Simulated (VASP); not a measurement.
OSZICAR of a VASP run on CsCl (CsCl type):

OSZICAR:
```
       N       E                     dE             d eps       ncg     rms          rms(c)
DAV:   1     0.906370426898E+02    0.90637E+02   -0.75693E+03   840   0.119E+03
DAV:   2    -0.931220856207E+00   -0.91568E+02   -0.85788E+02  1284   0.201E+02
DAV:   3    -0.564133902986E+01   -0.47101E+01   -0.46834E+01  1040   0.498E+01
DAV:   4    -0.568053302742E+01   -0.39194E-01   -0.39149E-01   960   0.530E+00
DAV:   5    -0.568104331347E+01   -0.51029E-03   -0.51015E-03  1032   0.575E-01    0.486E+00
DAV:   6    -0.539718022338E+01    0.28386E+00   -0.49370E-01   888   0.549E+00    0.269E+00
DAV:   7    -0.536436247036E+01    0.32818E-01   -0.18539E-01  1024   0.311E+00    0.122E+00
DAV:   8    -0.536332952347E+01    0.10329E-02   -0.17197E-02   984   0.103E+00    0.888E-02
DAV:   9    -0.536301486434E+01    0.31466E-03   -0.89194E-04   980   0.241E-01    0.471E-02
DAV:  10    -0.536302147824E+01   -0.66139E-05   -0.15961E-04  1012   0.970E-02    0.247E-02
DAV:  11    -0.536301937984E+01    0.20984E-05   -0.31527E-05   960   0.428E-02    0.712E-03
DAV:  12    -0.536301853604E+01    0.84380E-06   -0.38110E-06   940   0.172E-02
   1 F= 0.25269320E+01 E0= 0.25269320E+01  d E =0.252693E+01
```

Which electronic solver shows in the log?

It is blocked Davidson (ALGO = Normal, or the opening steps of other solvers). The INCAR had ALGO = Normal.

Can the final energy be trusted as converged?

The calculation finished and met its thresholds. It stopped with EDIFF = 1E-6, NELM = 100, NSW = 40 and EDIFFG = -0.02 after 1 ionic step (PBEsol GGA, plane waves, VASP's PBE PAW potentials (set 64)).

The compound is CsCl in the CsCl type structure. This run relaxes it under an external pressure of 30 GPa (PSTRESS = 300), starting from a cell already relaxed at that pressure. The F and E0 of the last line therefore include the PV term: 2.527 eV is the enthalpy, while the energy itself is -5.363 eV, as in the last DAV line.
